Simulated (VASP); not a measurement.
# Al15GaO24 (P1) in VASP: further runs

Al15GaO24 is run at these levels: PBEsol; tasks: single point.

All numbers are computed with VASP 6.6.1; they aren't measurements. Logs are shortened: lines on timing, memory, paths and dates and some standing lists are left out, and cuts for length are marked.

### 1 The cell of the first run

The typed cell holds 120 atoms: a = 11.840 Å, b = 8.781 Å, c = 11.291 Å, α = 90.00°, β = 104.05°, γ = 90.00°.

### 2 Single point, PBEsol

Contents of INCAR:

```
SYSTEM = Al15GaO24
  PREC = Accurate
  ENCUT = 700
  EDIFF = 1E-6
  ISMEAR = -1
  SIGMA = 0.05
  LREAL = Auto
  LASPH = .TRUE.
  NELM = 120
  ALGO = Normal
  ISIF = 2
  LWAVE = .FALSE.
  LCHARG = .FALSE.
  GGA = PS
  NBANDS = 369
  ISYM = -1
  GGA_COMPAT = .FALSE.
  KPAR = 1
```

Contents of KPOINTS:

```
explicit points
1
Reciprocal
  0.25000000   0.25000000   0.25000000 1
```

Contents of POSCAR:

```
Al15GaO24
1.0
   11.8404150000      0.0000000000     -0.0280510000
    0.0000000000      8.7805210000      0.0000000000
   -2.7143500000      0.0000000000     10.9600620000
Al O Ga
45 72 3
Direct
    0.4113320000      0.1682770000      0.1041140000
    0.4076840000      0.1661660000      0.6002490000
    0.4081600000      0.4979120000      0.0998310000
    0.4101810000      0.4951050000      0.6004500000
    0.4102200000      0.8354690000      0.1006490000
    0.4071340000      0.8290770000      0.6021150000
[... 112 lines left out ...]
    0.9113530000      0.0037210000      0.6006530000
    0.6553190000      0.3366900000      0.1607680000
```

Potentials or basis: VASP PAW PBE potentials, release 64 (Al, O, Ga_d).

The run is started by

```bash
$ cat potpaw_PBE.64/Al/POTCAR potpaw_PBE.64/O/POTCAR potpaw_PBE.64/Ga_d/POTCAR > POTCAR
$ mpirun -np 4 vasp_std > vasp.out
```

OUTCAR:

```text
SYSTEM = Al15GaO24
   PREC = Accurate
   ENCUT = 700
   EDIFF = 1E-6
   ISMEAR = -1
   LREAL = Auto
   LASPH = .TRUE.
   NELM = 120
   ISIF = 2
   GGA = PS
   ISYM = -1

 ion  position               nearest neighbor table
   1  0.411  0.168  0.104-  90 1.71  88 1.77  52 1.81  47 1.82   3 2.89   5 2.92  31 3.19  23 3.19
                             7 3.21  29 3.24  28 3.30  30 3.33
   2  0.408  0.166  0.600-  89 1.75  46 1.75  91 1.76  53 1.81   4 2.89   6 2.96   8 3.16  30 3.18
                            28 3.18  24 3.22  25 3.24  29 3.32  31 3.36
   3  0.408  0.498  0.100-  49 1.73  90 1.77  54 1.78  92 1.80   1 2.89   5 2.96  31 3.18   9 3.21
                            33 3.21  26 3.24  30 3.36
   4  0.410  0.495  0.600-  91 1.74  48 1.76  93 1.80  55 1.82   2 2.89   6 2.93  30 3.16  25 3.16
                            32 3.19  10 3.22  27 3.23
   5  0.410  0.835  0.101-  88 1.75  92 1.78  51 1.78  56 1.83   1 2.92   3 2.96  23 3.18  26 3.21
                            29 3.21  33 3.21  11 3.23  28 3.34
   6  0.407  0.829  0.602-  93 1.73  50 1.76  57 1.77  89 1.80   4 2.93   2 2.96  12 3.17  32 3.18
                            27 3.19  28 3.25  24 3.25  33 3.30  29 3.33
   7  0.156  0.171  0.156- 112 1.83  66 1.84  64 1.91  52 1.98  78 2.02  76 2.04   9 2.88  11 2.97
                            30 3.02  28 3.03  15 3.17  19 3.18  18 3.19  13 3.19   1 3.21  14 3.34
   8  0.159  0.172  0.657-  67 1.82 113 1.87  65 1.94  53 1.95  79 2.01  77 2.03  10 2.89  31 2.95
                            12 2.99  29 3.01   2 3.16  14 3.18  20 3.19  15 3.32
   9  0.157  0.499  0.159- 114 1.86  68 1.90  66 1.91  80 1.98  78 1.98  54 1.99   7 2.88  11 2.93
                            30 3.01  32 3.02  21 3.17  19 3.17  17 3.19   3 3.21  15 3.25  16 3.31
  10  0.157  0.502  0.659- 115 1.85  69 1.86  67 1.87  55 1.98  79 1.98  81 1.99   8 2.89  12 2.90
                            33 2.98  31 3.02  22 3.16  20 3.19   4 3.22  14 3.24  16 3.24  15 3.35
  11  0.157  0.833  0.161-  64 1.87 116 1.89  68 1.89  56 1.96  76 1.97  80 1.99   9 2.93   7 2.97
                            32 3.01  28 3.01  21 3.20  17 3.20  13 3.21  18 3.21   5 3.23  16 3.27
  12  0.157  0.832  0.656- 117 1.84  69 1.85  65 1.88  57 1.96  77 2.00  81 2.01  10 2.90   8 2.99
                            33 2.99  29 3.03   6 3.17  22 3.17  16 3.19
  13  0.090  0.998  0.899-  63 1.74  64 1.77  59 1.80  77 1.87  15 2.91  17 2.91   7 3.19  41 3.19
                            45 3.20  11 3.21  29 3.22
  14  0.088  0.334  0.396-  60 1.73  58 1.77  67 1.80  78 1.80  16 2.94 118 2.95  40 3.17   8 3.18
                            42 3.22  30 3.22  10 3.24   9 3.32   7 3.34
  15  0.087  0.329  0.896-  59 1.68  66 1.78  61 1.78  79 1.81  13 2.91  17 2.96  41 3.16   7 3.17
                            31 3.19  43 3.19   9 3.25   8 3.32  10 3.35
  16  0.092  0.669  0.396-  62 1.76  60 1.79  80 1.80  69 1.81 118 2.89  14 2.94  32 3.18  12 3.19
                            44 3.21  10 3.24  42 3.24  11 3.27   9 3.31
  17  0.090  0.667  0.901-  68 1.74  61 1.75  63 1.78  81 1.84  13 2.91  15 2.96   9 3.19  43 3.20
                            45 3.20  11 3.20  33 3.20  10 3.35
  18  0.910  0.004  0.101- 112 1.74  71 1.76 116 1.76  82 1.82  19 2.92  21 2.99  41 3.16   7 3.19
                            23 3.20  45 3.21  11 3.21  40 3.35
  19  0.911  0.336  0.102- 114 1.72  73 1.77  84 1.81 112 1.81  21 2.87  18 2.92   9 3.17   7 3.18
                            43 3.18  41 3.22  42 3.36  40 3.36
[... 110 lines left out ...]
 104  0.661  0.833  0.055-  39 1.78  23 1.85  26 1.88
 105  0.665  0.834  0.554-  38 1.74  27 1.85  24 1.90
 106  0.675  0.165  0.285-  34 1.79  40 1.94 120 2.04  23 2.04
 107  0.673  0.171  0.782-  35 1.82  41 1.97  25 2.00  24 2.02
 108  0.673  0.497  0.284-  36 1.80  42 1.92 120 1.95  26 2.03
 109  0.672  0.501  0.783-  37 1.81  43 1.97  25 1.99  27 2.06
 110  0.671  0.832  0.280-  38 1.84  26 1.97  44 1.97  23 2.00
 111  0.676  0.831  0.785-  39 1.82  45 1.91  27 2.00  24 2.04
 112  0.997  0.165  0.127-  18 1.74  19 1.81   7 1.83
 113  0.996  0.169  0.628- 119 1.75  20 1.76   8 1.87
 114  0.995  0.499  0.127-  19 1.72  21 1.74   9 1.86
 115  0.996  0.504  0.630-  22 1.71  20 1.78  10 1.85
 116  0.993  0.836  0.129-  18 1.76  21 1.79  11 1.89
 117  0.997  0.833  0.632-  22 1.78 119 1.80  12 1.84
 118  0.093  0.998  0.397-  65 1.73  62 1.77  76 1.77  58 1.80  16 2.89  14 2.95
 119  0.911  0.004  0.601- 113 1.75  70 1.79 117 1.80  83 1.81  20 2.91  22 2.98
 120  0.655  0.337  0.161-  90 1.86 102 1.87 100 1.92 108 1.95  84 1.98 106 2.04  26 2.91  23 2.97
                            42 2.99  40 3.03

IMPORTANT INFORMATION: All symmetrisations will be switched off!
NOSYMM: (Re-)initialisation of all symmetry stuff for point group C_1.

----------------------------------------------------------------------------------------

                                     Primitive cell

  volume of cell :    1138.7944

[... 37 lines left out ...]
   NGXF,Y,Z  is equivalent  to a cutoff of  30.33, 30.29, 28.86 a.u.
 SYSTEM =  Al15GaO24
   PREC   = accura    normal or accurate (medium, high low for compatibility)
   ISTART =      0    job   : 0-new  1-cont  2-samecut
   ICHARG =      2    charge: 1-file 2-atom 10-const
   ISPIN  =      1    spin polarized calculation?
   LNONCOLLINEAR =      F non collinear calculations
   LSORBIT =      F    spin-orbit coupling
   LASPH  =      T    aspherical Exc in radial PAW
   ENCUT  =  700.0 eV  51.45 Ry    7.17 a.u.  25.54 18.94 24.36*2*pi/ulx,y,z
   NELM   =    120;   NELMIN=  2; NELMDL= -5     # of ELM steps
   EDIFF  = 0.1E-05   stopping-criterion for ELM
   LREAL  =      T    real-space projection
   EDIFFG = 0.1E-04   stopping-criterion for IOM
   NSW    =      0    number of steps for IOM
   IBRION =     -1    ionic relax: 0-MD 1-quasi-New 2-CG
   NFREE  =      0    steps in history (QN), initial steepest desc. (CG)
   ISIF   =      2    stress and relaxation
   ISYM   =     -1    0-nonsym 1-usesym 2-fastsym
   POTIM  = 0.5000    time-step for ionic-motion
   TEBEG  =    0.0;   TEEND  =   0.0 temperature during run
   PSTRESS=    0.0 pullay stress
   NELECT =     606.0000    total number of electrons
   NUPDOWN=      -1.0000    fix difference up-down
   EMIN   =  10.00;   EMAX   =-10.00  energy-range for DOS
   EFERMI =   0.00;   METHOD = LEGACY
   ISMEAR =    -1;   SIGMA  =   0.05  broadening in eV -4-tet -1-fermi 0-gaus
   EFERMI_NEDOS =   21; number of points for ismear=-14 and -15
   IALGO  =     38    algorithm
   IMIX   =      4    mixing-type and parameters
     AMIX     =   0.40;   BMIX     =  1.00
     AMIX_MAG =   1.60;   BMIX_MAG =  1.00
  volume/ion in A,a.u.               =       9.49        64.04
  Fermi-wavevector in a.u.,A,eV,Ry     =   1.326632  2.506972 23.945621  1.759953
  Thomas-Fermi vector in A             =   2.456005
   LORBIT       =      0    0 simple, 1 ext, 2 COOP (PROOUT), +10 PAW based schemes
   GGA     = PS    functional components
   LHFCALC =     F    Hartree Fock is set to
   AEXX    =    0.0000 exact exchange contribution
   IVDW    =     0    specifies the selected vdW correction
   LEPSILON=     F    determine dielectric tensor
   LRPA    =     F    only Hartree local field effects (RPA)
 non-spin polarized calculation
  energy-cutoff  :      700.00
  volume of cell :     1138.79
 maximum number of plane-waves:     47904
 NGX is ok and might be reduce to   108
   NGX = 51   NGY = 37   NGZ = 49

 number of electron     606.0000003 magnetization

 Free energy of the ion-electron system (eV)
  ---------------------------------------------------
  ext. energy  EPLUGINS =         0.00000000
  ---------------------------------------------------
  free energy    TOTEN  =      -927.05869646 eV

  energy without entropy =     -927.05869646  energy(sigma->0) =     -927.05869646

 E-fermi :   6.4196     XC(G=0): -11.3798

 val. band max:        5.1667635029   @ k =   0.2500   0.2500   0.2500
 cond. band min:      10.2662214955   @ k =   0.2500   0.2500   0.2500
 fundamental gap:      5.0994579926
 Fermi energy:         6.4195817198

 k-point     1 :       0.2500    0.2500    0.2500
  band No.  band energies     occupation
      1     -13.8086      2.00000
      2     -13.6428      2.00000
      3     -13.6081      2.00000
      4     -13.3906      2.00000
      5     -13.3249      2.00000
      6     -13.2117      2.00000
[... 307 lines left out ...]
    314      12.1888      0.00000
    315      12.2660      0.00000
 [bands above 315 left out]

------------------------ aborting loop because EDIFF is reached ----------------------------------------

  FORCE on cell =-STRESS in cart. coord.  units (eV):
  Direction    XX          YY          ZZ          XY          YZ          ZX
  --------------------------------------------------------------------------------------
  -------------------------------------------------------------------------------------
  Total        2.9120541      9.2959205      2.3593375      1.0541109     -1.6349094      0.6255638
  in kB        4.0969880     13.0784913      3.3193673      1.4830355     -2.3001648      0.8801099
  external PRESSURE =       6.8316155 kB  Pullay stress =       0.0000000 kB

 VOLUME and BASIS-vectors are now :
 -----------------------------------------------------------------------------
  energy-cutoff  :      700.00
  volume of cell :     1138.79
      direct lattice vectors                 reciprocal lattice vectors
    11.840415000  0.000000000 -0.028051000     0.084506081  0.000000000  0.020928630
     0.000000000  8.780521000  0.000000000     0.000000000  0.113888458  0.000000000
    -2.714350000  0.000000000 10.960062000     0.000216283  0.000000000  0.091293924

 POSITION                                       TOTAL-FORCE (eV/Angst)
 -----------------------------------------------------------------------------------
      4.58774      1.47756      1.12956        -0.741582     -1.078646     -0.831103
      3.19786      1.45902      6.56733         0.091956     -0.183301      0.515711
      4.56181      4.37193      1.08270         0.438789      0.910172      0.443021
      3.22688      4.34728      6.56946        -0.299706      0.924034      0.626944
      4.58398      7.33585      1.09161        -0.393550     -0.586962      0.113928
      3.18628      7.27973      6.58780         0.090645      1.061567     -0.270423
[... 112 lines left out ...]
      9.16042      0.03267      6.55763        -0.528617     -0.932478     -0.217316
      7.32287      2.95631      1.74364         0.855049     -0.910095     -0.115505
 -----------------------------------------------------------------------------------
    total drift:                                0.012254      0.017424      0.004431

  FREE ENERGIE OF THE ION-ELECTRON SYSTEM (eV)
  ---------------------------------------------------
  free  energy   TOTEN  =      -927.0586964578 eV

  energy  without entropy=     -927.0586964578  energy(sigma->0) =     -927.05869646
```

It took 7.8 min on 4 MPI ranks of Intel Xeon Platinum 8488C (Sapphire Rapids), shared host; peak memory 0.63 GiB.

Results:

```
Free energy            : -927.0587 eV
Pressure               : 0.7 GPa
Largest force          : 2.961 eV/Å
Band gap on the k mesh : 5.10 eV
```

Forces in eV/Å, atoms in the order of the input:
```
Al  -0.742 -1.079 -0.831
Al   0.092 -0.183  0.516
Al   0.439  0.910  0.443
Al  -0.300  0.924  0.627
Al  -0.394 -0.587  0.114
Al   0.091  1.062 -0.270
Al   0.300 -0.940  0.357
Al  -0.101 -1.060  0.373
Al   0.790  0.085 -0.147
Al   0.499 -0.008  0.417
Al   0.249  0.252 -0.242
Al   0.358  0.434  0.580
Al   0.714  0.408 -0.510
Al   0.282 -0.523  0.489
Al   1.084  1.928  0.342
Al  -0.122 -0.493  0.814
Al   0.409  0.369 -0.809
Al  -0.671 -0.747  0.584
Al  -0.537 -1.366  0.081
Al  -0.148  0.181 -0.002
Al  -0.725  1.411  0.309
Al  -0.791  1.183 -0.382
Al   0.466  0.046  0.517
Al   0.026  0.004  0.151
Al   0.107 -0.732  0.353
Al  -0.175  0.339 -0.095
Al   0.119 -0.350  0.772
Al  -0.458 -0.932 -0.149
Al  -0.258 -0.570 -0.171
Al  -0.066  0.142 -0.551
Al   0.370  0.971 -0.359
Al   0.341  0.301 -0.503
Al  -0.135 -0.163  0.082
Al   0.284 -0.625  0.661
Al   0.510 -1.013 -0.197
Al  -0.430  1.900 -0.396
Al  -0.295 -0.042 -0.112
Al  -0.082 -1.322 -1.171
Al   0.232 -0.581  0.382
Al  -0.280 -0.137 -0.751
Al  -0.376  0.322 -0.514
Al   0.545 -0.557 -0.323
Al  -0.168  0.200 -0.680
Al  -0.092  0.434 -0.926
Al   0.095  0.051 -0.309
O   -0.009  0.063 -0.079
O   -0.094 -0.005  1.307
O   -0.021  0.094  0.186
O    0.077 -0.111 -0.613
O   -0.340  0.131 -0.087
O    0.109 -0.004  0.474
O   -0.063  0.349 -0.229
O   -0.205  0.240 -0.571
O   -0.774 -0.411  0.414
O   -0.106  0.070 -0.314
O   -0.022  0.166 -0.294
O   -0.220 -0.317  0.175
O   -0.335  1.247  0.058
O   -0.723 -1.774 -0.235
O   -0.421  0.885 -0.198
O   -0.270 -0.522  0.114
O   -1.017 -1.825 -0.223
O    0.089 -0.561  0.139
O   -0.032  0.498 -0.272
O    0.686  0.502  2.836
O   -0.093  0.330 -0.048
O    0.133  0.049 -0.805
O   -0.216 -0.170  0.533
O   -0.113  0.075 -1.135
O   -0.146 -0.251 -0.733
O   -0.083  0.169 -0.163
O    0.043  0.239  0.394
O    0.149 -0.443  0.008
O    0.198  0.077  1.054
O    0.160 -0.157  0.534
O    2.071  0.098 -1.090
O   -0.737  0.326  0.575
O    0.323 -0.117 -0.252
O   -0.048 -0.463  0.070
O   -0.414  0.115  0.119
O   -0.192  0.000  0.229
O    0.250  0.439 -0.071
O   -1.364  0.237  1.476
O    0.843  0.309  0.334
O    0.077  0.100  0.435
O    0.399 -0.585 -0.168
O    0.113 -0.220 -0.289
O   -0.107  0.329 -0.264
O    0.329 -0.601  0.190
O   -0.983  0.782 -0.035
O    0.249 -0.074 -0.302
O   -0.389 -0.397 -0.200
O    0.373 -0.863 -0.058
O   -0.029  0.954  0.136
O    0.190  0.442 -0.152
O   -0.548 -0.548 -0.105
O   -0.360  1.291  0.199
O    1.162 -0.430  0.589
O    0.609 -0.127  0.056
O    0.062 -0.730 -0.487
O   -0.233  0.732 -0.673
O    0.138  0.971 -1.081
O    0.051 -0.072 -0.216
O   -0.069 -0.047 -0.756
O   -0.264  0.138  0.437
O   -0.190 -0.337  0.178
O    0.140 -0.377  0.333
O   -0.055  0.894  0.722
O    0.078 -0.005  0.005
O   -0.116  0.016  0.826
O   -0.545  0.432 -0.314
O   -0.452  1.150 -0.172
O    1.157  1.685  0.278
O    0.579  0.365  0.282
O    0.009 -1.010 -0.181
O    0.276 -0.905 -0.077
O    0.309 -1.247 -0.282
Ga  -0.414  0.714 -0.704
Ga  -0.529 -0.932 -0.217
Ga   0.855 -0.910 -0.116
```

Levels at points of the mesh, in eV from the valence-band top:
```tsv
k point	band 301	band 302	band 303	band 304	band 305	band 306
(0.25, 0.25, 0.25)	-0.19	-0.12	0.00	5.10	5.80	5.93
```

Caveat: the PAW data sets were made with another functional, which shifts forces and pressure a little; a shifted mesh leaves out Γ, where band edges can lie. A k mesh can miss the band edges.

### 3 Single point, PBEsol

Contents of INCAR:

```
  PREC = Accurate
  ENCUT = 700
  EDIFF = 1E-6
  ISMEAR = -1
  SIGMA = 0.05
  LREAL = Auto
  LASPH = True
  NELM = 120
  ALGO = Normal
  ISIF = 2
  LWAVE = False
  LCHARG = False
  GGA = PS
  ISYM = -1
  NBANDS = 369
  GGA_COMPAT = False
  KPAR = 1
```

KPOINTS is that of step 2.

Contents of POSCAR:

```
Al15GaO24
1.0
   11.8422197575      0.0000000000     -0.0279476255
    0.0000000000      8.7786388972      0.0000000000
   -2.7146660307      0.0000000000     10.9609110774
Al O Ga
45 72 3
Direct
    0.4074180000      0.1655290000      0.1008150000
    0.4087340000      0.1669780000      0.6013440000
    0.4068100000      0.5016310000      0.1009590000
    0.4089100000      0.5001750000      0.6014460000
    0.4095520000      0.8333270000      0.1015060000
    0.4087420000      0.8334000000      0.6014710000
[... 112 lines left out ...]
    0.9094470000      0.0000970000      0.6018030000
    0.6564960000      0.3339550000      0.1551770000
```

Potentials or basis: VASP PAW PBE potentials, release 64 (Al, O, Ga_d).

The run is started by

```bash
$ cat potpaw_PBE.64/Al/POTCAR potpaw_PBE.64/O/POTCAR potpaw_PBE.64/Ga_d/POTCAR > POTCAR
$ mpirun -np 4 vasp_std > vasp.out
```

It took 6.7 min on 4 MPI ranks of Intel Xeon Platinum 8488C (Sapphire Rapids), shared host; peak memory 0.62 GiB.

It converged, with:

* Free energy: -928.9830 eV
* Pressure: -0.1 GPa
* Largest force: 0.031 eV/Å
* Band gap on the k mesh: 5.04 eV

Forces in eV/Å, atoms in the order of the input:
```
Al  -0.014 -0.001  0.016
Al  -0.016  0.001  0.013
Al  -0.015  0.004  0.018
Al  -0.015  0.000  0.012
Al  -0.016 -0.002  0.014
Al  -0.016 -0.001  0.014
Al   0.000  0.003  0.012
Al  -0.004  0.001  0.006
Al  -0.002 -0.002  0.008
Al  -0.007 -0.002  0.011
Al   0.000 -0.003  0.012
Al  -0.004 -0.002  0.007
Al   0.012 -0.002 -0.016
Al   0.018  0.002 -0.016
Al   0.014  0.004 -0.014
Al   0.017 -0.002 -0.015
Al   0.013 -0.003 -0.015
Al  -0.011  0.001  0.019
Al  -0.015  0.002  0.015
Al  -0.017  0.001  0.015
Al  -0.014 -0.003  0.015
Al  -0.017  0.000  0.014
Al  -0.002  0.003  0.014
Al   0.000  0.000  0.008
Al   0.002  0.001  0.007
Al   0.000 -0.001  0.012
Al   0.002 -0.001  0.007
Al   0.004  0.001 -0.011
Al   0.000  0.000 -0.010
Al   0.000  0.001 -0.013
Al  -0.001  0.002 -0.008
Al   0.001  0.000 -0.012
Al  -0.002 -0.001 -0.011
Al   0.014  0.000 -0.013
Al   0.013  0.005 -0.012
Al   0.015 -0.001 -0.015
Al   0.017 -0.003 -0.013
Al   0.017 -0.001 -0.015
Al   0.015  0.001 -0.012
Al   0.001  0.003 -0.006
Al   0.003  0.003 -0.012
Al   0.004 -0.002 -0.009
Al   0.004 -0.001 -0.009
Al  -0.001 -0.003 -0.005
Al   0.003 -0.002 -0.012
O   -0.003  0.001 -0.014
O   -0.004 -0.002 -0.020
O   -0.002  0.001 -0.013
O   -0.003  0.000 -0.018
O   -0.003  0.001 -0.014
O   -0.004  0.000 -0.019
O   -0.011 -0.004  0.012
O   -0.006 -0.001  0.010
O   -0.009 -0.001  0.009
O   -0.012  0.000  0.006
O   -0.009  0.004  0.013
O   -0.005  0.002  0.009
O   -0.020 -0.017 -0.006
O   -0.028 -0.002 -0.005
O   -0.029  0.000 -0.004
O   -0.029 -0.001 -0.007
O   -0.020  0.015 -0.003
O   -0.026  0.004 -0.006
O    0.005 -0.001  0.015
O    0.001 -0.001 -0.006
O    0.004  0.001  0.017
O    0.006 -0.003  0.017
O    0.006 -0.001  0.016
O    0.006  0.001  0.017
O    0.002 -0.001  0.007
O   -0.002 -0.001 -0.017
O   -0.004 -0.002 -0.018
O   -0.004  0.001 -0.019
O   -0.006  0.002 -0.019
O   -0.004  0.000 -0.016
O    0.005 -0.001 -0.007
O    0.009  0.000 -0.011
O    0.010  0.002 -0.010
O    0.009  0.003 -0.009
O    0.011 -0.001 -0.011
O    0.009 -0.001 -0.010
O   -0.009  0.000  0.009
O   -0.004 -0.001  0.008
O    0.016  0.000  0.017
O   -0.009  0.001  0.011
O   -0.009 -0.002  0.008
O   -0.010 -0.003  0.011
O    0.028  0.001  0.005
O    0.027  0.000  0.004
O    0.013  0.003  0.005
O    0.027  0.001  0.008
O    0.030 -0.001  0.008
O    0.027  0.001  0.007
O   -0.029  0.000 -0.007
O   -0.030 -0.001 -0.007
O   -0.028  0.002 -0.004
O   -0.029  0.001 -0.008
O   -0.029  0.002 -0.007
O   -0.028 -0.001 -0.006
O    0.009 -0.018  0.003
O    0.001 -0.001  0.018
O    0.006  0.017  0.006
O    0.001 -0.001  0.018
O    0.005  0.003  0.014
O    0.002  0.000  0.019
O    0.007 -0.020  0.009
O    0.010 -0.003 -0.012
O    0.009  0.019  0.008
O    0.010 -0.001 -0.006
O    0.007  0.001 -0.010
O    0.008  0.005 -0.011
O    0.026 -0.005  0.005
O    0.023 -0.016  0.005
O    0.029  0.001  0.007
O    0.031  0.001  0.006
O    0.027  0.003  0.006
O    0.022  0.014  0.004
Ga  -0.005  0.000  0.010
Ga  -0.001 -0.002 -0.009
Ga  -0.015  0.005 -0.012
```

Stress tensor (GPa, compression positive):
```
-0.22 -0.01 -0.01
-0.01 -0.03  0.00
-0.01  0.00 -0.11
```

Levels at points of the mesh, in eV from the valence-band top:
| k point | band 300 | band 301 | band 302 | band 303 | band 304 | band 305 | band 306 | band 307 |
| --- | --- | --- | --- | --- | --- | --- | --- | --- |
| (0.25, 0.25, 0.25) | -0.20 | -0.18 | -0.17 | 0.00 | 5.04 | 5.68 | 5.85 | 6.31 |

Caveat: the PAW data sets were made with another functional, which shifts forces and pressure a little; a shifted mesh leaves out Γ, where band edges can lie. A k mesh can miss the band edges.
